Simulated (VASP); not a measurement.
Pb$_{2}$SeS (space group P4/mmm): computed properties

The numbers are results of PBEsol GGA, VASP's PBE PAW potentials (set 64) (plane waves; VASP), not measurements.

```yaml
space_group: P4/mmm (123)
cell: a = b = 4.242 Å, c = 6.030 Å, α = β = γ = 90.00°
volume_per_atom: 27.12 Å³/atom
band gap (over mesh and band path): 0.06 eV
smallest direct gap (over mesh and band path): 0.06 eV
hill_bulk_modulus: 567 kbar
hill_shear_modulus: 31.6 GPa
Poisson's ratio: 0.265
band_edge_character: direct, R to R
density: 8.04 g/cm³
optical Γ-point spectrum (i = imaginary): 10i, 7 (×2), 56 (×2), 73, 82 (×2), 105 cm⁻¹
C11: 98.2 GPa
C12: 60.5 GPa
C13: 12.6 GPa
C33: 142 GPa
C44: 18.6 GPa
C66: 63.8 GPa
```

```
CELL_PARAMETERS angstrom
      4.24177     0.00000     0.00000
      0.00000     4.24177     0.00000
      0.00000     0.00000     6.02970
ATOMIC_POSITIONS crystal
  Pb 0.00000 0.00000 0.00000
  Pb 0.50000 0.50000 0.50000
  Se 0.50000 0.50000 0.00000
  S  0.00000 0.00000 0.50000
```

Unless said otherwise, spin-orbit coupling is left out, though it shifts the bands of the heavy elements here.

The structure comes from a computed database's Pb2SeS entry (P4/mmm); how it stands against other phases isn't given here. It was relaxed first. Symmetry was kept, so distortions that lower it aren't found. The small imaginary optical mode at Γ hints at one, though a mode this soft is sensitive to numerical settings.
